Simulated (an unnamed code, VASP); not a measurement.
## CdBr2: VASP beside the unnamed code

Wanted: the spread between two codes on one cell, functional and k mesh. The cell is generated by rule, not measured, and may not be a known phase. Of the first pair: The structure shown is the start of the unnamed-code relaxation below; VASP solves that cell, so the two are compared at the walk's first step.

Main program and level: unnamed code; plane waves, with VASP 6.6.1 beside it; r2SCAN with D3(BJ).

### 1. The starting structure

It takes space group P-3m1 (No. 164, trigonal). Conventional cell: a = 3.840 Å, b = 3.840 Å, c = 6.270 Å, α = 90.00°, β = 90.00°, γ = 120.00°. Nearest to Br lie 3 Cd at 2.71 Å. Nearest to Cd lie 6 Br at 2.71 Å. Farther neighbours and most contacts between anions are not listed.

Coordinates:

```cif
data_structure
_symmetry_space_group_name_H-M 'P 1'
_symmetry_Int_Tables_number 1
_cell_length_a 3.8400
_cell_length_b 3.8400
_cell_length_c 6.2700
_cell_angle_alpha 90.000
_cell_angle_beta 90.000
_cell_angle_gamma 120.000
_cell_volume 80.07
loop_
_atom_site_label
_atom_site_type_symbol
_atom_site_fract_x
_atom_site_fract_y
_atom_site_fract_z
_atom_site_occupancy
Br1 Br 0.33333 0.66667 0.00000 1
Br2 Br 0.66667 0.33333 0.49442 1
Cd3 Cd 0.00000 0.00000 0.24721 1
```

### 2. The unnamed code: relaxation, r2SCAN with D3(BJ)

The unnamed code runs on its default PAW (the set named soft_2) files.

The two programs are compared at the cell with which this relaxation starts, whose forces are those of its first step.

The input, input.yaml:

```yaml
crystal:
  lattice:
    - [3.84, 0.0, 0.0]
    - [-1.92, 3.3255375505, 0.0]
    - [0.0, 0.0, 6.27]
  atoms:
    - { symbol: Br, position: [0.3333333333, 0.6666666667, 0.0] }
    - { symbol: Cd, position: [0.0, 0.0, 0.2472089314] }
    - { symbol: Br, position: [0.6666666667, 0.3333333333, 0.4944178628] }
kpoints:
  mp_grid: { grid: [8, 8, 4] }
scf:
  occupations: { method: fixed }
  max_iter: 120
hamiltonian:
  xc: r2scan
  dispersion: d3bj
output: {}
relax:
  f_tol: 0.01
  max_steps: 40
  cell: { fix: [a, b, angles] }
```

The run is started by

```console
$ dft run input.yaml --threads 4 --pin off --max-ram 10240MiB --backend cpu --events-out ev --progress --plain --runs-dir out
```

Numbers of over 12 decimals in the logs are rounded to 6 here.

The program printed:

```text
Warning: the engine holds no damping parameters fitted to this dispersion correction and functional, so the run takes those fitted to r2scan beside the three-body term, which d3bj leaves out (hamiltonian.dispersion, under Limitations)
Engine: dft, x86_64-unknown-linux-gnu
Pseudopotentials: kind: paw
Pseudopotential: Br, paw, valence charge 7, recommended cutoff 500 eV (meta_gga), Br.paw
Pseudopotential: Cd, paw, valence charge 20, recommended cutoff 500 eV (meta_gga), Cd.paw
Functional definition: r2SCAN
  parameter k0 = 0.174
  parameter k1 = 0.065
  parameter a1 = 4.9479
  exchange = r2scan_x(k0 = k0, k1 = k1, a1 = a1)
  correlation = r2scan_c
Crystal: 3 atoms, lattice volume = 80.068 Å³
Basis set: ecut = 500 eV, 1985 PW (Γ), exchange–correlation on 120×120×192 points (64 copies of the dense FFT grid, shifted against one another)
Bands: 21, of which v1, the nominal top of the filled ones, is band 17 counted from 1 (16 counted from 0)
Symmetry: 12 space group operations
Space group: P-3m1 (ITA 164), of the structure as read, at distance tolerance 4.3e-5 Å
k-points: 35 of 256
Non-local potential: Br, projectors of the file, l = 0: 2, l = 1: 2, l = 2: 2
Non-local potential: Cd, projectors of the file, l = 0: 3, l = 1: 2, l = 2: 2, l = 3: 1
PAW form: soft (Blöchl's): semilocal exchange-correlation on the pseudo side does not see the compensation charge
PAW frozen core: Br, regenerated for the run's functional (the file was generated under x = pbe(κ = 0.804, μ = 0.219515), c = pbe(β = 0.066725))
PAW frozen core: Cd, regenerated for the run's functional (the file was generated under x = pbe(κ = 0.804, μ = 0.219515), c = pbe(β = 0.066725))
PAW one-centre angular grid: Br, 302 points (default); XC on 160 Gauss nodes
PAW one-centre angular grid: Cd, 590 points (default); XC on 160 Gauss nodes
Initial density: superposition of atomic densities (neutral atoms: chi_scale 0, normalization atom), corrected by the library's trained network
Initial wavefunctions: pseudopotential atomic-orbital guess
Functional: x = r2scan, c = r2scan; τ floored in thin density (d = 2e-4 eV/Å³)
SCF iter   1: F=—  HF=-13857.356239 eV  |F-HF|=—  |Δ(HF+E_count)|=         —  Δρ=5.02e-3  dr2=2.17e-2  dr2_τ=2.07e-2  ethr=1.77e-3  ⟨swp⟩=5.3  Hψ=3007  notcnv=0  defer=70
preconditioner: auto → Resta (q_TF=auto, 2.365 Å⁻¹)  ε∞=3.6  [insulator: Δε(μ)=3.796 eV  Ē_g=13.225 eV  n_scr=22 (ndim 8)  ℏωp=21.2 eV  f_vac=0.075  ε∞_Penn≈3.6]
SCF iter   2: F=—  HF=-13857.370935 eV  |F-HF|=—  |Δ(HF+E_count)|=   1.47e-2  Δρ=2.84e-3  dr2=6.07e-3  dr2_τ=6.09e-4  ethr=6.37e-5  ⟨swp⟩=2.1  Hψ=1462  notcnv=0  defer=70
SCF iter   3: F=—  HF=-13857.371608 eV  |F-HF|=—  |Δ(HF+E_count)|=   6.72e-4  Δρ=3.17e-4  dr2=5.77e-5  dr2_τ=6.05e-6  ethr=1.78e-5  ⟨swp⟩=2.3  Hψ=1133  notcnv=0  defer=70
SCF iter   4: F=—  HF=-13857.371663 eV  |F-HF|=—  |Δ(HF+E_count)|=   5.59e-5  Δρ=9.81e-5  dr2=6.60e-6  dr2_τ=4.90e-7  ethr=1.70e-7  ⟨swp⟩=2.4  Hψ=1347  notcnv=0  defer=70
SCF iter   5: F=—  HF=-13857.371664 eV  |F-HF|=—  |Δ(HF+E_count)|=   7.50e-7  Δρ=3.14e-5  dr2=6.61e-7  dr2_τ=3.96e-8  ethr=1.94e-8  ⟨swp⟩=2.2  Hψ=1227  notcnv=0  defer=70
SCF iter   6: F=-13857.371665 eV  HF=-13857.371665 eV  |F-HF|=1.29e-8  |Δ(HF+E_count)|=   3.14e-7  Δρ=6.64e-6  dr2=2.62e-8  dr2_τ=8.83e-9  ethr=2.94e-10  ⟨swp⟩=5.0  Hψ=2973  notcnv=0
SCF 1 converged in 6 iterations: F = -13857.371665 eV  dr2 = 2.62e-8
  greatest PAW one-centre occupation: 1.002 electrons in one spin orbital (limit 2), on the Cd atom at site 1 (counted from 0), in its partial waves of l = 1
relax step   1: F+E_penalty+E_count = -13857.37166454 eV  Δ(F+E_penalty+E_count) = +0.000e0 eV  max|allowed force component| = 5.839e-1 eV/Å  Δτ_max = 0.0000 Å  P = +4.805 GPa  Ω = 80.068 Å³  fix = [a, b, alpha, beta, gamma]  reactions: a +5.246, b +5.246 GPa  (6 SCF iters, dr2 threshold 1.00e-7 eV, accepted)
[...]
relax step   3: F+E_penalty+E_count = -13857.42236178 eV  Δ(F+E_penalty+E_count) = -5.070e-2 eV  max|allowed force component| = 1.215e-2 eV/Å  Δτ_max = 0.0490 Å  P = +1.999 GPa  Ω = 81.851 Å³  energy of the carried Pulay correction = -4.810e-4 eV  fix = [a, b, alpha, beta, gamma]  reactions: a +2.832, b +2.832 GPa  (10 SCF iters, accepted)
[...]
relax step   4: F+E_penalty+E_count = -13857.42339013 eV  Δ(F+E_penalty+E_count) = -1.028e-3 eV  max|allowed force component| = 6.775e-3 eV/Å  Δτ_max = 0.0130 Å  P = +1.831 GPa  Ω = 82.651 Å³  energy of the carried Pulay correction = -6.934e-4 eV  fix = [a, b, alpha, beta, gamma]  reactions: a +2.711, b +2.711 GPa  (5 SCF iters, dr2 threshold 2.76e-7 eV, accepted)
[...]
relax step   5: F+E_penalty+E_count = -13857.42342710 eV  Δ(F+E_penalty+E_count) = -3.698e-5 eV  max|allowed force component| = 7.447e-4 eV/Å  Δτ_max = 0.0054 Å  P = +1.793 GPa  Ω = 82.943 Å³  energy of the carried Pulay correction = -7.704e-4 eV  fix = [a, b, alpha, beta, gamma]  reactions: a +2.685, b +2.685 GPa  (6 SCF iters, dr2 threshold 1.25e-8 eV, accepted)
[...]
relax step   6: F+E_penalty+E_count = -13857.42434109 eV  Δ(F+E_penalty+E_count) = -9.140e-4 eV  max|allowed force component| = 6.286e-4 eV/Å  Δτ_max = 0.0000 Å  P = +1.801 GPa  Ω = 82.943 Å³  fix = [a, b, alpha, beta, gamma]  reactions: a +2.690, b +2.690 GPa  stress off target by 2.35e-2 GPa on what of the cell is left free  SCF on the basis re-selected at this cell (its energy is not comparable with the rows above)  (5 SCF iters)
basis re-selected at this cell: Δ(F+E_penalty+E_count) = -9.140e-4 eV, ΔP = +0.008 GPa vs the last step (what re-selecting the basis moved, of the pressure what is left beyond the Pulay correction that the steps carried, after the strain that the cell walked since its last selection, with what the two solves' SCF thresholds leave and, on support functions, any second-order correction that the steps lacked; it is no m [...]
SCF converged after 5 iterations
Free energy (F): -13857.424341 eV
Harris-Foulkes:  -13857.424341 eV  (|F-HF|=1.82e-11)
Internal energy: -13857.424341 eV  (E = F + TS)
E sigma→0 (E₀):  -13857.424341 eV
Fermi energy:    4.492404 eV
--- Per-component energies (eV) ---
  E_band       = -585.973968
  E_kinetic    = 774.444954
  E_local      = -5219.625095  (includes V_loc(G=0)·N_el)
  E_nonlocal   = 176.559689
  E_hartree    = 2356.978375
  E_xc         = -669.774769
  E_vxc        = -474.131261  (∫ρ·V_xc dr)
  E_paw        = -8648.469363  (= ΣΔE_a)
  E_vpaw       = -585.500534  (= ΣTr[D̂ρ^β])
  E_aug_tail   = 0.000006  (compensation charges beyond the density's cutoff)
  E_vtau       = 28.321185  (kinetic-family band-sum trace: ∫τ·v_τ [+ j·A + Jᵃ·Aᵃ] dr)
  E_ewald      = -2626.249407
  E_disp       = -0.407574  (pairwise vdW)
  E_core_change = -0.881158  (= ΣΔE_core)
  E_smearing   = -0.000000  (= −TS)
  E_closure    = -0.000000  (closes the sum)
  Σ components = -13857.424341   (vs F -13857.424341, Δ=0.00e0)
--- Forces (eV/Å), atoms counted from 1 ---
  atom   1  Br     0.00000000     0.00000000     0.00062863
  atom   2  Cd     0.00000000     0.00000000     0.00000000
  atom   3  Br    -0.00000000    -0.00000000    -0.00062863
  max |Σ_I F_I| component: 3.70e-17 eV/Å
--- Stress (GPa, compression-positive) ---
        2.689567       0.000000       0.000000
        0.000000       2.689567       0.000000
        0.000000       0.000000       0.023454
  P = ⅓ Tr σ = 1.8009 GPa (18.009 kbar)
--- Relaxed structure (5 steps of the walk, 4 accepted, 1 SCFs on fresh bases) ---
  F+E_penalty+E_count = -13857.42434109 eV   max|allowed force component| = 6.286e-4 eV/Å   (the final SCF, on the basis selected at the relaxed cell)
  cell:  # Å, volume = 82.9430 Å³
    - [3.840000, 0, 0]
    - [-1.920000, 3.325538, 0]
    - [0, 0, 6.495111]
  atoms:
    - { symbol: Br, position: [0.333333, 0.666667, -0.0048957] }
    - { symbol: Cd, position: [0, 0, 0.247209] }
    - { symbol: Br, position: [0.666667, 0.333333, 0.499314] }
```

It took 6.9 s on 4 threads of Intel Xeon Platinum 8488C (Sapphire Rapids), shared host; peak memory 0.68 GiB.

In the SCF lines HF is the Harris–Foulkes energy and dr2 the Hartree energy of the density residual, in eV; the loop may stop once dr2 is under the threshold and the program's other checks hold. Hψ counts applications of the Hamiltonian.

### 3. VASP: single point, r2SCAN with D3(BJ), start cell, pair 1

The same cell, functional and mesh now go to VASP, with its own data sets.

Lines of VASP's logs that name or quote its potential files are left out.

The input, INCAR:

```
SYSTEM = CdBr2
  PREC = Accurate
  ENCUT = 520
  EDIFF = 1E-6
  ISMEAR = 0
  SIGMA = 0.01
  LREAL = .False.
  LASPH = .True.
  NELM = 60
  ALGO = Normal
  ISIF = 2
  LWAVE = .False.
  LCHARG = .True.
  METAGGA = R2SCAN
  LMIXTAU = .True.
  IVDW = 12
  VDW_S6 = 1.0
  VDW_S8 = 0.78981345
  VDW_A1 = 0.49484001
  VDW_A2 = 5.73083694
  LELF = .True.
  LVHAR = .True.
  NBANDS = 20
```

The input, POSCAR:

```
CdBr2
1.0
    3.8400000000      0.0000000000      0.0000000000
   -1.9200000000      3.3255375505      0.0000000000
    0.0000000000      0.0000000000      6.2700000000
Br Cd
2 1
Direct
    0.3333333333      0.6666666667      0.0000000000
    0.6666666667      0.3333333333      0.4944178628
    0.0000000000      0.0000000000      0.2472089314
```

The input, KPOINTS:

```
regular mesh
0
Gamma
  8 8 4
  0 0 0
```

Potentials, in the order of the species: Br and Cd (PBE family, release 64).

The run is started by

```console
$ mpirun -np 1 vasp_std > vasp.out
```

The program printed:

```text
[banner, memory and clock lines left out]
POSCAR found type information on POSCAR BrCd
 POSCAR found :  2 types and       3 ions
|                                                                             |
|                                                                             |
|     You enforced a specific xc type in the INCAR file but a different       |
|     [... a line on the potential file left out ...]
|     I HOPE YOU KNOW WHAT YOU ARE DOING!                                     |
|                                                                             |

 LDA part: xc-table for (None), standard interpolation
 POSCAR, INCAR and KPOINTS ok, starting setup
 FFT: planning ... GRIDC
 FFT: planning ... GRID_SOFT
 FFT: planning ... GRID
 WAVECAR not read
 entering main loop
N       E                     dE             d eps       ncg     rms          rms(c)
DAV:   1     0.129333074880E+03    0.12933E+03   -0.12452E+04  1400   0.118E+03
DAV:   2    -0.454319625096E+02   -0.17477E+03   -0.16851E+03  1648   0.274E+02
DAV:   3    -0.561120750216E+02   -0.10680E+02   -0.10643E+02  1692   0.693E+01
DAV:   4    -0.561883192069E+02   -0.76244E-01   -0.76230E-01  1576   0.614E+00
DAV:   5    -0.561887812145E+02   -0.46201E-03   -0.46200E-03  1680   0.466E-01    0.816E+00
DAV:   6    -0.520353653845E+02    0.41534E+01   -0.30700E+00  1492   0.247E+01    0.906E+00
DAV:   7    -0.500155886060E+02    0.20198E+01   -0.45869E-01  1404   0.675E+00    0.666E+00
DAV:   8    -0.512056931838E+02   -0.11901E+01   -0.53978E-01  1400   0.679E+00    0.104E+00
DAV:   9    -0.495938653051E+02    0.16118E+01   -0.49251E-01  1400   0.576E+00    0.538E-01
DAV:  10    -0.494417322325E+02    0.15213E+00   -0.43352E-02  1436   0.164E+00    0.647E-01
DAV:  11    -0.495861275358E+02   -0.14440E+00   -0.39862E-02  1452   0.149E+00    0.190E-01
DAV:  12    -0.496243034776E+02   -0.38176E-01   -0.25862E-02  1496   0.136E+00    0.299E-01
DAV:  13    -0.496097565430E+02    0.14547E-01   -0.64892E-03  1432   0.858E-01    0.177E-01
DAV:  14    -0.496239947665E+02   -0.14238E-01   -0.10234E-02  1408   0.839E-01    0.581E-02
DAV:  15    -0.496239653904E+02    0.29376E-04   -0.76805E-04  1452   0.257E-01    0.740E-02
DAV:  16    -0.496241008409E+02   -0.13545E-03   -0.19240E-04  1452   0.140E-01    0.243E-02
DAV:  17    -0.496242331014E+02   -0.13226E-03   -0.52163E-05  1508   0.630E-02    0.115E-02
DAV:  18    -0.496242352779E+02   -0.21765E-05   -0.27221E-06  1528   0.156E-02    0.123E-02
DAV:  19    -0.496242447684E+02   -0.94904E-05   -0.65200E-06  1460   0.204E-02    0.451E-03
DAV:  20    -0.496242485333E+02   -0.37650E-05   -0.22774E-06  1508   0.132E-02    0.148E-03
DAV:  21    -0.496242490582E+02   -0.52487E-06   -0.93982E-08   744   0.298E-03
   1 F= -.50046332E+02 E0= -.50046332E+02  d E =-.653811E-36
```

(Part 1 of 2 ends here.)

[Lines on the potential files, build, host, timing and source positions are cut from VASP's logs without a mark.]

[Logs are printed without paths, hosts, clocks, repeated set-up lines and the standing remarks that a program may print on its own settings, such as how far it seeks lower states.]

[Hosts, paths, dates, database ids (printed as entryN), source tags and the programs' standing remarks are cut or masked in the printed files.]

[VASP runs that did not converge can be left out without a line of their own.]
